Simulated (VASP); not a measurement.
## GeRu2C with LDA: from relaxation to properties

Wanted: the relaxed cell of GeRu2C and its properties. The steps: rough relaxation of the start cell, relaxing cell and atoms (LDA), density, ELF and potential (LDA), band structure (LDA), density of states (LDA), core-level energies (LDA), band structure (TB-mBJ), field gradients at the nuclei (LDA), volume scan with LDA and fit for LDA. The cell is invented: it takes the structure of COD entry 1539492, ZrC (space group 225 there), with some of its atoms replaced by other elements, volume scaled by an estimate. It may not be a known or stable phase.

Program: VASP 6.6.1. Level of theory: LDA; plane waves and PAW (Ru_pv, Ge_d, C), in the first sound run; inputs show where later runs differ. Results are calculated unless marked as measured.

### 1. The structure

Before any relaxation, the start is as follows. It takes space group R-3m (No. 166, trigonal). The conventional cell has a = 3.274 Å, b = 3.274 Å, c = 16.038 Å, α = 90.00°, β = 90.00°, γ = 120.00°. Nearest to Ru lie 3 Ge at 2.31 Å and 3 C at 2.31 Å. Nearest to Ge lie 6 Ru at 2.31 Å. Nearest to C lie 6 Ru at 2.31 Å. It derives from ZrC. it takes the structure of COD entry 1539492, ZrC (space group 225 there), with some of its atoms replaced by other elements, volume scaled by an estimate. Farther neighbours are not listed.

Structure file:

```cif
data_structure
_symmetry_space_group_name_H-M 'R-3m:H'
_symmetry_Int_Tables_number 166
_cell_length_a 3.2738
_cell_length_b 3.2738
_cell_length_c 16.0384
_cell_angle_alpha 90.000
_cell_angle_beta 90.000
_cell_angle_gamma 120.000
_cell_volume 148.87
loop_
_atom_site_label
_atom_site_type_symbol
_atom_site_symmetry_multiplicity
_atom_site_Wyckoff_symbol
_atom_site_fract_x
_atom_site_fract_y
_atom_site_fract_z
_atom_site_occupancy
Ru1 Ru 6 c 0.00000 0.00000 0.75000 1
Ge1 Ge 3 a 0.00000 0.00000 0.00000 1
C1 C 3 b 0.66667 0.33333 0.83333 1
```

### 2. Rough relaxation of the start cell

The start is only an estimate, so a cheap relaxation brings it near a minimum before any careful run. LDA, the lowest rung, knows the local density alone.

INCAR

```
SYSTEM = GeRu2C
PREC = Normal
ENCUT = 520
EDIFF = 1E-05
NELM = 60
ISMEAR = 0
SIGMA = 0.05
LREAL = .FALSE.
ALGO = Fast
GGA = CA
NBANDS = 29
LORBIT = 11
LWAVE = .FALSE.
LCHARG = .FALSE.
KPAR = 2
IBRION = 2
NSW = 40
ISIF = 3
EDIFFG = -0.04
```

POSCAR

```
GeRu2C
1.0
    1.6369070000      0.9450690000      5.3461170000
   -1.6369070000      0.9450690000      5.3461170000
    0.0000000000     -1.8901380000      5.3461170000
Ru Ge C
2 1 1
Direct
    0.7500000000      0.7500000000      0.7500000000
    0.2500000000      0.2500000000      0.2500000000
    0.0000000000      0.0000000000      0.0000000000
    0.5000000000      0.5000000000      0.5000000000
```

KPOINTS

```
Automatic mesh
0
Gamma
6 6 6
0 0 0
```

PAW data sets: Ru_pv, Ge_d and C (LDA family, release 64).

Launch:

```console
$ mpirun -np 2 vasp_std
```

What it wrote:

```text
[banner, memory and clock lines left out]
running    2 mpi-ranks, on    1 nodes
 distrk:  each k-point on    1 cores,    2 groups
 distr:  one band on    1 cores,    1 groups

 POSCAR found type information on POSCAR RuGeC
 POSCAR found :  3 types and       4 ions
 LDA part: xc-table for (Slater(with rela. corr.)+CA(PZ))
 , standard interpolation
 POSCAR, INCAR and KPOINTS ok, starting setup
 FFT: planning ... GRIDC
 FFT: planning ... GRID_SOFT
 FFT: planning ... GRID
 WAVECAR not read
 entering main loop
       N       E                     dE             d eps       ncg     rms          rms(c)
DAV:   1     0.490479684245E+03    0.49048E+03   -0.25419E+04  2310   0.341E+03
DAV:   2     0.138438398167E+02   -0.47664E+03   -0.46125E+03  1906   0.798E+02
DAV:   3    -0.321943519223E+02   -0.46038E+02   -0.43886E+02  2046   0.158E+02
DAV:   4    -0.341138642937E+02   -0.19195E+01   -0.19043E+01  2114   0.342E+01
DAV:   5    -0.341710036275E+02   -0.57139E-01   -0.57120E-01  2341   0.586E+00    0.240E+01
RMM:   6    -0.334301795699E+02    0.74082E+00   -0.85804E+00  2200   0.178E+01    0.875E+00
RMM:   7    -0.326450205520E+02    0.78516E+00   -0.18740E+00  2194   0.933E+00    0.701E+00
RMM:   8    -0.325576004222E+02    0.87420E-01   -0.10955E-01  2278   0.251E+00    0.198E+00
RMM:   9    -0.325545035102E+02    0.30969E-02   -0.29952E-02  2291   0.101E+00    0.207E-01
RMM:  10    -0.325544489619E+02    0.54548E-04   -0.43571E-03  2374   0.518E-01    0.124E-01
RMM:  11    -0.325545720168E+02   -0.12305E-03   -0.15570E-03  2291   0.261E-01    0.359E-02
RMM:  12    -0.325545761319E+02   -0.41151E-05   -0.36908E-04  2128   0.138E-01    0.200E-02
RMM:  13    -0.325545867445E+02   -0.10613E-04   -0.11606E-04  1930   0.633E-02    0.131E-02
RMM:  14    -0.325545875387E+02   -0.79426E-06   -0.18838E-05  1274   0.386E-02
   1 F= -.32554588E+02 E0= -.32553670E+02  d E =-.325546E+02
 curvature:   0.00 expect dE= 0.000E+00 dE for cont linesearch  0.000E+00
 trial: gam= 0.00000 g(F)=  0.269E+01 g(S)=  0.329E-01 ort = 0.000E+00 (trialstep = 0.100E+01)
 search vector abs. value=  0.273E+01
 bond charge predicted
       N       E                     dE             d eps       ncg     rms          rms(c)
DAV:   1    -0.217957159041E+02    0.10759E+02   -0.10719E+03  2255   0.358E+02    0.122E+01
RMM:   2    -0.332948670467E+02   -0.11499E+02   -0.12676E+02  2346   0.760E+01    0.471E+00
RMM:   3    -0.342985380451E+02   -0.10037E+01   -0.12180E+01  2424   0.237E+01    0.277E+00
RMM:   4    -0.344685206850E+02   -0.16998E+00   -0.23969E+00  2606   0.866E+00    0.321E+00
RMM:   5    -0.345107214868E+02   -0.42201E-01   -0.61162E-01  2498   0.376E+00    0.299E+00
RMM:   6    -0.345169450977E+02   -0.62236E-02   -0.94722E-02  2701   0.141E+00    0.274E+00
RMM:   7    -0.345108172530E+02    0.61278E-02   -0.66913E-03  2354   0.565E-01    0.211E+00
RMM:   8    -0.345088794837E+02    0.19378E-02   -0.28339E-02  2173   0.117E+00    0.220E+00
RMM:   9    -0.345024832464E+02    0.63962E-02   -0.87609E-03  2189   0.595E-01    0.114E+00
RMM:  10    -0.345027781790E+02   -0.29493E-03   -0.15583E-03  2396   0.226E-01    0.117E+00
RMM:  11    -0.345023057787E+02    0.47240E-03   -0.16074E-03  2194   0.229E-01    0.730E-01
RMM:  12    -0.345022313828E+02    0.74396E-04   -0.56949E-04  2429   0.120E-01    0.563E-01
RMM:  13    -0.345018288245E+02    0.40256E-03   -0.64404E-04  2238   0.179E-01    0.301E-01
RMM:  14    -0.345015139882E+02    0.31484E-03   -0.26877E-04  2087   0.923E-02    0.286E-01
RMM:  15    -0.345013539948E+02    0.15999E-03   -0.85884E-05  1865   0.534E-02    0.209E-01
RMM:  16    -0.345013125044E+02    0.41490E-04   -0.26331E-05  1446   0.304E-02    0.208E-01
RMM:  17    -0.345009512781E+02    0.36123E-03   -0.70035E-04  2640   0.120E-01    0.521E-02
RMM:  18    -0.345009536676E+02   -0.23896E-05   -0.22859E-05  1333   0.302E-02
   2 F= -.34500954E+02 E0= -.34498891E+02  d E =-.194637E+01
[... from here on, the cycles between the ionic steps are left out ...]
   3 F= -.34638079E+02 E0= -.34636707E+02  d E =-.208349E+01
   4 F= -.35182018E+02 E0= -.35179923E+02  d E =-.262743E+01
   5 F= -.35212708E+02 E0= -.35211462E+02  d E =-.265812E+01
   6 F= -.33102674E+02 E0= -.33101517E+02  d E =0.211003E+01
   7 F= -.35383013E+02 E0= -.35379811E+02  d E =-.170305E+00
   8 F= -.35809687E+02 E0= -.35809108E+02  d E =-.426674E+00
   9 F= -.35909613E+02 E0= -.35907508E+02  d E =-.526600E+00
  10 F= -.35955856E+02 E0= -.35953700E+02  d E =-.572843E+00
  11 F= -.35778614E+02 E0= -.35775336E+02  d E =0.177242E+00
  12 F= -.35997912E+02 E0= -.35996022E+02  d E =-.420565E-01
  13 F= -.36012080E+02 E0= -.36009914E+02  d E =-.141682E-01
  14 F= -.36012342E+02 E0= -.36010436E+02  d E =-.144300E-01
  15 F= -.36011312E+02 E0= -.36008720E+02  d E =0.102961E-02
  16 F= -.36016493E+02 E0= -.36014184E+02  d E =-.415080E-02
  17 F= -.36022168E+02 E0= -.36019025E+02  d E =-.567536E-02
  18 F= -.36022374E+02 E0= -.36019183E+02  d E =-.588132E-02
  19 F= -.36025947E+02 E0= -.36023077E+02  d E =-.357322E-02
  20 F= -.36025959E+02 E0= -.36023105E+02  d E =-.358462E-02
  21 F= -.36027565E+02 E0= -.36024718E+02  d E =-.160641E-02
  22 F= -.36027898E+02 E0= -.36024842E+02  d E =-.193935E-02
  23 F= -.36028877E+02 E0= -.36025932E+02  d E =-.978713E-03
 trial-energy change:   -0.000979  1 .order   -0.000987   -0.001621   -0.000354
 step:   0.2910(harm=  0.2910)  dis= 0.00190  next Energy=   -36.028935 (dE=-0.104E-02)
 bond charge predicted
       N       E                     dE             d eps       ncg     rms          rms(c)
DAV:   1    -0.360294947295E+02   -0.61650E-03   -0.11955E-02  2144   0.134E+00    0.220E-01
RMM:   2    -0.360291100302E+02    0.38470E-03   -0.23223E-03  2208   0.369E-01    0.773E-02
RMM:   3    -0.360289631538E+02    0.14688E-03   -0.29640E-04  2167   0.146E-01    0.363E-02
RMM:   4    -0.360289479219E+02    0.15232E-04   -0.95211E-05  1970   0.780E-02    0.988E-03
WARNING in EDDRMM: call to ZHEGV failed, returncode =   6  3     20
RMM:   5    -0.360289485749E+02   -0.65300E-06   -0.16476E-05  1203   0.322E-02
  24 F= -.36028949E+02 E0= -.36026035E+02  d E =-.105040E-02
 curvature:  -0.15 expect dE=-0.486E-04 dE for cont linesearch -0.425E-06
 trial: gam= 0.08416 g(F)=  0.143E-03 g(S)=  0.180E-03 ort =-0.144E-03 (trialstep = 0.240E+00)
 search vector abs. value=  0.351E-03
 reached required accuracy - stopping structural energy minimisation
```

It took 5.3 min on 2 MPI ranks of Intel Xeon Platinum 8259CL at 2.50GHz (Skylake/Cascade Lake), shared host; peak memory 0.38 GiB.

The logs omit lines about the potential files and the build; timing stands in the text.

Parts of OUTCAR (step 2):

```text
ion  position               nearest neighbor table
   1  0.750  0.750  0.750-   4 2.31   4 2.31   3 2.31   3 2.31   4 2.31   3 2.31   2 3.27   2 3.27
                             2 3.27   2 3.27   2 3.27   2 3.27
   2  0.250  0.250  0.250-   3 2.31   3 2.31   4 2.31   4 2.31   3 2.31   4 2.31   1 3.27   1 3.27
                             1 3.27   1 3.27   1 3.27   1 3.27
   3  0.000  0.000  0.000-   1 2.31   1 2.31   2 2.31   2 2.31   1 2.31   2 2.31
   4  0.500  0.500  0.500-   2 2.31   2 2.31   1 2.31   1 2.31   2 2.31   1 2.31

  LATTYP: Found a trigonal (rhomboedric) cell.
 ALAT       =     5.6704132935
 COS(alpha) =     0.8333333230

 Subroutine GETGRP returns: Found 12 space group operations
 (whereof 12 operations were pure point group operations)

The static configuration has the point symmetry D_3d.

 Found     32 irreducible k-points:

   k-points           NKPTS =     32   k-points in BZ     NKDIM =     32   number of bands    NBANDS=     29

   dimension x,y,z NGX =    32 NGY =   32 NGZ =   32
   dimension x,y,z NGXF=    64 NGYF=   64 NGZF=   64

   ENCUT  =  520.0 eV  38.22 Ry    6.18 a.u.  10.54 10.54 10.54*2*pi/ulx,y,z

   NELECT =      46.0000    total number of electrons

 k-points in reciprocal lattice and weights: Automatic mesh
   0.00000000  0.00000000  0.00000000       0.005
   0.16666667  0.00000000  0.00000000       0.028
   0.33333333  0.00000000  0.00000000       0.028
   0.50000000 -0.00000000  0.00000000       0.014
   0.16666667  0.16666667  0.00000000       0.028
   0.33333333  0.16666667  0.00000000       0.056
   0.50000000  0.16666667  0.00000000       0.056
  -0.33333333  0.16666667  0.00000000       0.056
  -0.16666667  0.16666667  0.00000000       0.028
[...]
-0.33333333  0.50000000  0.33333333       0.028
   0.50000000  0.50000000  0.50000000       0.005

 average (electrostatic) potential at core
       1 -68.3941       2 -68.3941       3 -68.4424       4 -48.4925

 E-fermi :  11.7860

 k-point     1 :       0.0000    0.0000    0.0000
  band No.  band energies     occupation
    ...
     20       9.0548      2.00000
     21      10.1552      2.00000
     22      10.1552      2.00000
     23      10.8709      2.00000
     24      10.8709      2.00000
     25      12.9833      0.00000
     26      15.6390      0.00000
     27      15.6390      0.00000
     28      17.1719      0.00000
     29      20.9728      0.00000

 k-point     2 :       0.1667    0.0000    0.0000
  band No.  band energies     occupation
    ...
     20       9.6059      2.00000
     21       9.9468      2.00000
     22       9.9608      2.00000
     23      10.9052      2.00000
     24      11.0062      2.00000
     25      13.8981      0.00000
     26      15.5209      0.00000
     27      15.9468      0.00000
     28      17.1377      0.00000
     29      18.1463      0.00000

 k-point     3 :       0.3333    0.0000    0.0000
  band No.  band energies     occupation
    ...
     20      10.0705      2.00000
     21      10.0896      2.00000
     22      11.1958      2.00000
     23      11.2125      2.00000
     24      11.3066      2.00000
     25      13.3441      0.00000
     26      13.9024      0.00000
     27      15.9371      0.00000
     28      16.7390      0.00000
     29      17.7569      0.00000

  Total        0.0857065      0.0857066      0.0138916      0.0000000     -0.0000000      0.0000000
  in kB        2.9316050      2.9316064      0.4751638      0.0000000     -0.0000000      0.0000000
  external PRESSURE =       2.1127917 kB  Pullay stress =       0.0000000 kB

  energy-cutoff  :      520.00
  volume of cell :       46.84
      direct lattice vectors                 reciprocal lattice vectors
     1.444940781  0.834237147  6.476318206     0.346034943  0.199783320  0.051469573
    -1.444940781  0.834237147  6.476318206    -0.346034943  0.199783320  0.051469573
     0.000000000 -1.668474295  6.476318206     0.000000000 -0.399566639  0.051469573

 POSITION                                       TOTAL-FORCE (eV/Angst)
 -----------------------------------------------------------------------------------
      0.00000      0.00000     14.94958         0.000000      0.000000      0.038533
      0.00000      0.00000      4.47937        -0.000000     -0.000000     -0.038533
      0.00000      0.00000      0.00000         0.000000     -0.000000      0.000000
      0.00000      0.00000      9.71448        -0.000000     -0.000000      0.000000
 -----------------------------------------------------------------------------------
    total drift:                               -0.000000      0.000000     -0.000000

  FREE ENERGIE OF THE ION-ELECTRON SYSTEM (eV)
  ---------------------------------------------------
  free  energy   TOTEN  =       -36.0289485749 eV

  energy  without entropy=      -36.0231211827  energy(sigma->0) =      -36.02603488

 reached required accuracy - stopping structural energy minimisation

 total charge
# of ion       s       p       d       tot
------------------------------------------
    1        0.325   6.315   6.185  12.826
    2        0.325   6.315   6.185  12.826
    3        1.159   1.188  10.112  12.460
    4        0.864   1.504   0.000   2.368
--------------------------------------------------
tot          2.673  15.323  22.483  40.478

[... 3 further parts left out ...]
```

The k-mesh is coarse for a metal. This relaxation is a rough one on cheap settings, only to bring the start near its minimum. The run keeps the 12 symmetry operations of its start, so it cannot find a distortion of lower symmetry.

Relaxation path (22 of 24):

| step | energy less that of the first step (eV) | largest force (eV/Å) | pressure (GPa) | volume (Å³) |
| --- | --- | --- | --- | --- |
| 1 | 0.0000 | 5.2850 | 3.07 | 49.62 |
| 2 | -1.9464 | 3.3463 | -13.77 | 51.35 |
| 3 | -2.0835 | 3.9259 | -3.48 | 53.68 |
| 4 | -2.6274 | 1.1569 | -15.27 | 52.34 |
| 5 | -2.6581 | 0.1527 | -14.00 | 52.64 |
| 6 | -0.5481 | 10.9514 | 74.67 | 43.92 |
| 8 | -3.2551 | 0.5474 | 1.17 | 49.06 |
| 9 | -3.3550 | 0.1213 | 2.84 | 48.22 |
| 10 | -3.4013 | 0.2167 | 8.18 | 46.40 |
| 11 | -3.2240 | 0.6530 | -19.00 | 50.94 |
| 12 | -3.4433 | 0.1755 | -1.79 | 47.77 |
| 13 | -3.4575 | 0.2539 | -1.90 | 47.71 |
| 14 | -3.4578 | 0.1977 | -1.98 | 47.72 |
| 15 | -3.4567 | 0.3535 | 4.25 | 46.61 |
| 16 | -3.4619 | 0.2847 | 0.86 | 47.18 |
| 17 | -3.4676 | 0.0142 | 0.72 | 46.96 |
| 19 | -3.4714 | 0.1362 | -1.36 | 47.14 |
| 20 | -3.4714 | 0.1432 | -1.61 | 47.15 |
| 21 | -3.4730 | 0.1368 | -1.52 | 47.09 |
| 22 | -3.4733 | 0.1316 | -1.29 | 47.02 |
| 23 | -3.4743 | 0.0579 | -0.15 | 46.88 |
| 24 | -3.4744 | 0.0385 | 0.21 | 46.84 |

| cell as run | before | after | change |
| --- | --- | --- | --- |
| a (Å) | 5.670 | 6.688 | +17.9 % |
| b (Å) | 5.670 | 6.688 | +17.9 % |
| c (Å) | 5.670 | 6.688 | +17.9 % |
| α (°) | 33.56 | 24.96 | -25.6 % |
| β (°) | 33.56 | 24.96 | -25.6 % |
| γ (°) | 33.56 | 24.96 | -25.6 % |
| volume (Å³/atom) | 12.41 | 11.71 | -5.6 % |

The atoms that moved most (Å, as changes of fractional coordinates times the final cell):

| atom | dx | dy | dz | length |
| --- | --- | --- | --- | --- |
| Ru1 | 0.000 | 0.000 | 0.378 | 0.378 |
| Ru2 | 0.000 | 0.000 | -0.378 | 0.378 |

Final coordinates:

```xyz
4
Lattice="1.4449 0.8342 6.4763 -1.4449 0.8342 6.4763 0.0000 -1.6685 6.4763" Properties=species:S:1:pos:R:3 pbc="T T T"
Ru    0.0000    0.0000   14.9496
Ru    0.0000    0.0000    4.4794
Ge    0.0000    0.0000    0.0000
C     0.0000    0.0000    9.7145
```

Numbers from this step:

* electrons: 46
* bands: 29
* irreducible k-points: 32
* symmetry operations: 12
* free energy (TOTEN): -36.03 eV
* energy at zero smearing: -36.03 eV
* Fermi energy: 11.79 eV
* pressure: 0.2113 GPa
* metallic: yes
* SCF cycles over all ionic steps: 220

It ends with a largest force of 0.039 eV/Å and a pressure of 0.21 GPa.

(Part 1 of 6 ends here.)

[Lines on the potential files, build, host, timing and source positions are cut from VASP's logs without a mark.]

[Logs are printed without paths, hosts, clocks, repeated set-up lines and the standing remarks that a program may print on its own settings, such as how far it seeks lower states.]

[Hosts, paths, dates, database ids (printed as entryN), source tags and the programs' standing remarks are cut or masked in the printed files.]

[A measured line is paired with the nearest computed mode of its activity, which favours agreement.]

[In band tables of VASP the shares of atoms and orbitals are scaled to a sum of 1 inside the atoms' spheres.]
